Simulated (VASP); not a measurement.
# Nb in VASP: single point with PBE

Aim: the single point of Nb with PBE.

Program: VASP 6.6.1. These are calculated values, not measurements. Logs are shortened: lines on timing, memory, paths and dates and some standing lists are left out, and cuts for length are marked.

### Step 1. The cell of the first run

The cell holds a slab with vacuum, 6 atoms: a = 2.858 Å, b = 2.858 Å, c = 27.667 Å, α = 90.00°, β = 90.00°, γ = 109.47°.

### Step 2. Single point, PBE

Contents of INCAR:

```
  PREC = Accurate
  ENCUT = 520
  EDIFF = 1E-7
  ISMEAR = 1
  SIGMA = 0.1
  LREAL = F
  LASPH = T
  NELM = 80
  ALGO = Normal
  ISIF = 2
  LWAVE = F
  LCHARG = F
  LDIPOL = T
  IDIPOL = 3
  DIPOL = 0.5 0.5 0.500
  GGA = PE
  NBANDS = 48
```

Contents of KPOINTS:

```
Automatic mesh
0
Gamma
  14 14 1
```

Contents of POSCAR:

```
Nb
1.0
    2.8578838325      0.0000000000      0.0000000000
   -0.9526279442      2.6944387171      0.0000000000
    0.0000000000      0.0000000000     27.6672618896
Nb
6
Direct
    0.5000000000      0.5000000000      0.2916079782
    0.0000000000      0.0000000000      0.3727585140
    0.5000000000      0.5000000000      0.4578300811
    0.0000000000      0.0000000000      0.5421699189
    0.5000000000      0.5000000000      0.6272414872
    0.0000000000      0.0000000000      0.7083920212
```

Potentials or basis: VASP PAW PBE potentials, release 64 (Nb_sv).

Started as:

```
> cat potpaw_PBE.64/Nb_sv/POTCAR > POTCAR
> mpirun -np 1 vasp_std > vasp.out
```

OUTCAR:

```text
PREC = Accurate
   ENCUT = 520
   EDIFF = 1E-7
   ISMEAR = 1
   LREAL = F
   LASPH = T
   NELM = 80
   ISIF = 2
   GGA = PE

 ion  position               nearest neighbor table
   1  0.500  0.500  0.292-   2 2.79   2 2.79
   2  0.000  0.000  0.373-   1 2.79   1 2.79   3 2.87   3 2.87
   3  0.500  0.500  0.458-   4 2.86   4 2.86   2 2.87   2 2.87
   4  0.000  0.000  0.542-   3 2.86   3 2.86   5 2.87   5 2.87
   5  0.500  0.500  0.627-   6 2.79   6 2.79   4 2.87   4 2.87
   6  0.000  0.000  0.708-   5 2.79   5 2.79

  LATTYP: Found a base centered orthorhombic cell.
 ALAT       =     3.3000000000
 B/A-ratio  =     1.4142135624
 C/A-ratio  =     8.3840187544

  Lattice vectors:

 A1 = (   2.8578838325,   0.0000000000,   0.0000000000)
 A2 = (  -0.9526279442,   2.6944387171,   0.0000000000)
 A3 = (   0.0000000000,   0.0000000000,  27.6672618896)

Analysis of symmetry for initial positions (statically):
=====================================================================
 Subroutine PRICEL returns:
 Original cell was already a primitive cell.

 Routine SETGRP: Setting up the symmetry group for a
 base centered orthorhombic supercell.

 Subroutine GETGRP returns: Found  8 space group operations
 (whereof  4 operations were pure point group operations)
 out of a pool of  8 trial point group operations.

The static configuration has the point symmetry C_2v.
 The point group associated with its full space group is D_2h.

Analysis of symmetry for dynamics (positions and initial velocities):
=====================================================================
 Subroutine PRICEL returns:
 Original cell was already a primitive cell.

 Routine SETGRP: Setting up the symmetry group for a
 base centered orthorhombic supercell.

 Subroutine GETGRP returns: Found  8 space group operations
 (whereof  4 operations were pure point group operations)
 out of a pool of  8 trial point group operations.

The dynamic configuration has the point symmetry C_2v.
 The point group associated with its full space group is D_2h.

 Subroutine INISYM returns: Found  8 space group operations
 (whereof  4 operations are pure point group operations),
 and found     1 'primitive' translations

----------------------------------------------------------------------------------------

                                     Primitive cell

  volume of cell :     213.0488

  direct lattice vectors                    reciprocal lattice vectors
     2.857883833  0.000000000  0.000000000     0.349909254  0.123711603  0.000000000
    -0.952627944  2.694438717  0.000000000     0.000000000  0.371134810  0.000000000
     0.000000000  0.000000000 27.667261890     0.000000000  0.000000000  0.036143801

  length of vectors
     2.857883833  2.857883833 27.667261890     0.371134810  0.371134810  0.036143801

  position of ions in fractional coordinates (direct lattice)
     0.500000000  0.500000000  0.291607978
     0.000000000  0.000000000  0.372758514
     0.500000000  0.500000000  0.457830081
     0.000000000  0.000000000  0.542169919
     0.500000000  0.500000000  0.627241487
     0.000000000  0.000000000  0.708392021

  ion indices of the primitive-cell ions
   primitive index   ion index
                 1           1
                 2           2
                 3           3
                 4           4
                 5           5
                 6           6

----------------------------------------------------------------------------------------

 KPOINTS: Automatic mesh

Automatic generation of k-mesh.
 Grid dimensions read from file:
 generate k-points for:   14   14    1

 Generating k-lattice:

  Cartesian coordinates                     Fractional coordinates (reciprocal lattice)
     0.024993518  0.008836543  0.000000000     0.071428571  0.000000000  0.000000000
     0.000000000  0.026509629  0.000000000     0.000000000  0.071428571  0.000000000
     0.000000000  0.000000000  0.036143801     0.000000000  0.000000000  1.000000000

  Length of vectors
     0.026509629  0.026509629  0.036143801

  Shift w.r.t. Gamma in fractional coordinates (k-lattice)
     0.000000000  0.000000000  0.000000000

 Subroutine IBZKPT returns following result:
 ===========================================

 Found     57 irreducible k-points:

 Following reciprocal coordinates:
            Coordinates               Weight
  0.000000  0.000000  0.000000      1.000000
  0.071429 -0.000000  0.000000      4.000000
  0.142857  0.000000  0.000000      4.000000
  0.214286  0.000000  0.000000      4.000000
  0.285714  0.000000  0.000000      4.000000
  0.357143 -0.000000  0.000000      4.000000
[... 16 lines left out ...]
  0.214286  0.142857  0.000000      4.000000
  0.285714  0.142857  0.000000      4.000000
 [... further k-points ...]
   k-points           NKPTS =     57   k-points in BZ     NKDIM =     57   number of bands    NBANDS=     48
   number of dos      NEDOS =    301   number of ions     NIONS =      6
   total plane-waves  NPLWV = 120960
   dimension x,y,z NGX =    24 NGY =   24 NGZ =  210
   dimension x,y,z NGXF=    48 NGYF=   48 NGZF=  420
   ions per type =               6
   NGX,Y,Z   is equivalent  to a cutoff of  13.96, 13.96, 12.62 a.u.
   NGXF,Y,Z  is equivalent  to a cutoff of  27.92, 27.92, 25.24 a.u.
 SYSTEM =  unknown system
   PREC   = accura    normal or accurate (medium, high low for compatibility)
   ISTART =      0    job   : 0-new  1-cont  2-samecut
   ICHARG =      2    charge: 1-file 2-atom 10-const
   ISPIN  =      1    spin polarized calculation?
   LNONCOLLINEAR =      F non collinear calculations
   LSORBIT =      F    spin-orbit coupling
   LASPH  =      T    aspherical Exc in radial PAW
   ENCUT  =  520.0 eV  38.22 Ry    6.18 a.u.   5.31  5.31 51.44*2*pi/ulx,y,z
   NELM   =     80;   NELMIN=  2; NELMDL= -5     # of ELM steps
   EDIFF  = 0.1E-06   stopping-criterion for ELM
   LREAL  =      F    real-space projection
   EDIFFG = 0.1E-05   stopping-criterion for IOM
   NSW    =      0    number of steps for IOM
   IBRION =     -1    ionic relax: 0-MD 1-quasi-New 2-CG
   NFREE  =      0    steps in history (QN), initial steepest desc. (CG)
   ISIF   =      2    stress and relaxation
   ISYM   =      2    0-nonsym 1-usesym 2-fastsym
   POTIM  = 0.5000    time-step for ionic-motion
   TEBEG  =    0.0;   TEEND  =   0.0 temperature during run
   PSTRESS=    0.0 pullay stress
   NELECT =      78.0000    total number of electrons
   NUPDOWN=      -1.0000    fix difference up-down
   EMIN   =  10.00;   EMAX   =-10.00  energy-range for DOS
   EFERMI =   0.00;   METHOD = LEGACY
   ISMEAR =     1;   SIGMA  =   0.10  broadening in eV -4-tet -1-fermi 0-gaus
   EFERMI_NEDOS =   21; number of points for ismear=-14 and -15
   IALGO  =     38    algorithm
   IMIX   =      4    mixing-type and parameters
     AMIX     =   0.40;   BMIX     =  1.00
     AMIX_MAG =   1.60;   BMIX_MAG =  1.00
  volume/ion in A,a.u.               =      35.51       239.62
  Fermi-wavevector in a.u.,A,eV,Ry     =   1.171152  2.213157 18.661717  1.371598
  Thomas-Fermi vector in A             =   2.307600
   LORBIT       =      0    0 simple, 1 ext, 2 COOP (PROOUT), +10 PAW based schemes
   GGA     = PE    functional components
   LHFCALC =     F    Hartree Fock is set to
   AEXX    =    0.0000 exact exchange contribution
   IVDW    =     0    specifies the selected vdW correction
   LEPSILON=     F    determine dielectric tensor
   LRPA    =     F    only Hartree local field effects (RPA)
 non-spin polarized calculation
 Methfessel and Paxton  Order N= 1 SIGMA  =   0.10
  energy-cutoff  :      520.00
  volume of cell :      213.05
 maximum number of plane-waves:      5780
 NGX is ok and might be reduce to    24
   NGX = 11   NGY = 11   NGZ =103

 dipolmoment           0.000000      0.000000      0.000000 electrons x Angstroem

 number of electron      77.9999998 magnetization

 dipolmoment           0.000000      0.000000     -0.000000 electrons x Angstroem

 Free energy of the ion-electron system (eV)
  ---------------------------------------------------
  ext. energy  EPLUGINS =         0.00000000
  ---------------------------------------------------
  free energy    TOTEN  =       -59.29442351 eV

  energy without entropy =      -59.29382142  energy(sigma->0) =      -59.29422282

 E-fermi :   3.5992     XC(G=0):  -7.0772

 val. band max:        3.5930951594   @ k =  -0.2143   0.0714   0.0000
 cond. band min:       3.6122706598   @ k =  -0.1429   0.1429   0.0000
 fundamental gap:      0.0191755003
 Fermi energy:         3.5992361426

 k-point     1 :       0.0000    0.0000    0.0000
  band No.  band energies     occupation
      1     -50.9988      2.00000
      2     -50.9985      2.00000
      3     -50.7573      2.00000
      4     -50.7054      2.00000
      5     -50.6380      2.00000
      6     -50.5663      2.00000
[... 40 lines left out ...]
     47       6.1686      0.00000
     48       6.2904      0.00000

 k-point     2 :       0.0714   -0.0000    0.0000
  band No.  band energies     occupation
      1     -50.9917      2.00000
      2     -50.9915      2.00000
      3     -50.7494      2.00000
      4     -50.6994      2.00000
      5     -50.6333      2.00000
      6     -50.5627      2.00000
[... 40 lines left out ...]
     47       6.0463      0.00000
     48       6.2482      0.00000

 k-point     3 :       0.1429    0.0000    0.0000
  band No.  band energies     occupation
      1     -50.9718      2.00000
      2     -50.9717      2.00000
      3     -50.7269      2.00000
      4     -50.6823      2.00000
      5     -50.6203      2.00000
      6     -50.5529      2.00000
[... 1060 lines left out ...]
     47       6.1326      0.00000
     48       6.5501      0.00000

 k-point    24 :       0.2857    0.1429    0.0000
  band No.  band energies     occupation
      1     -50.8777      2.00000
      2     -50.8777      2.00000
      3     -50.6064      2.00000
      4     -50.5995      2.00000
      5     -50.5639      2.00000
      6     -50.5291      2.00000
[... 40 lines left out ...]
     47       6.2560      0.00000
     48       6.7890      0.00000

 [... further k-points ...]

------------------------ aborting loop because EDIFF is reached ----------------------------------------

 vacuum level on the upper side and lower side of the slab       (xc-potential included)        -0.130        -0.130

  FORCE on cell =-STRESS in cart. coord.  units (eV):
  Direction    XX          YY          ZZ          XY          YZ          ZX
  --------------------------------------------------------------------------------------
  -------------------------------------------------------------------------------------
  Total       -2.0943657     -1.7802464     -0.2220558      0.4442317      0.0000000      0.0000000
  in kB      -15.7501258    -13.3878748     -1.6699122      3.3407275      0.0000000      0.0000000
  external PRESSURE =     -10.2693043 kB  Pullay stress =       0.0000000 kB

 VOLUME and BASIS-vectors are now :
 -----------------------------------------------------------------------------
  energy-cutoff  :      520.00
  volume of cell :      213.05
      direct lattice vectors                 reciprocal lattice vectors
     2.857883833  0.000000000  0.000000000     0.349909254  0.123711603  0.000000000
    -0.952627944  2.694438717  0.000000000     0.000000000  0.371134810  0.000000000
     0.000000000  0.000000000 27.667261890     0.000000000  0.000000000  0.036143801

 POSITION                                       TOTAL-FORCE (eV/Angst)
 -----------------------------------------------------------------------------------
      0.95263      1.34722      8.06799        -0.000000      0.000000      0.015251
      0.00000      0.00000     10.31321        -0.000000      0.000000     -0.003346
      0.95263      1.34722     12.66690         0.000000      0.000000     -0.002685
      0.00000      0.00000     15.00036        -0.000000      0.000000      0.002685
      0.95263      1.34722     17.35405         0.000000      0.000000      0.003346
      0.00000      0.00000     19.59927        -0.000000      0.000000     -0.015251
 -----------------------------------------------------------------------------------
    total drift:                                0.000000     -0.000000     -0.000057

  FREE ENERGIE OF THE ION-ELECTRON SYSTEM (eV)
  ---------------------------------------------------
  free  energy   TOTEN  =       -59.2944235136 eV

  energy  without entropy=      -59.2938214250  energy(sigma->0) =      -59.29422282

 vacuum level on the upper side and lower side of the slab         8.007         8.007
```

Wall time 19 min (1 thread of Intel Xeon Platinum 8259CL at 2.50GHz (Skylake/Cascade Lake), shared host); peak memory 0.59 GiB.

What came out:

```yaml
Free_energy: -59.2944 eV
Largest_force: 0.015 eV/Å
Band_gap_on_the_k_mesh: zero (bands 39 and 40 overlap by 2.15 eV)
```

Forces in eV/Å, atoms in the order of the input:
```
Nb   0.000  0.000  0.015
Nb   0.000  0.000 -0.003
Nb   0.000  0.000 -0.003
Nb   0.000  0.000  0.003
Nb   0.000  0.000  0.003
Nb   0.000  0.000 -0.015
```
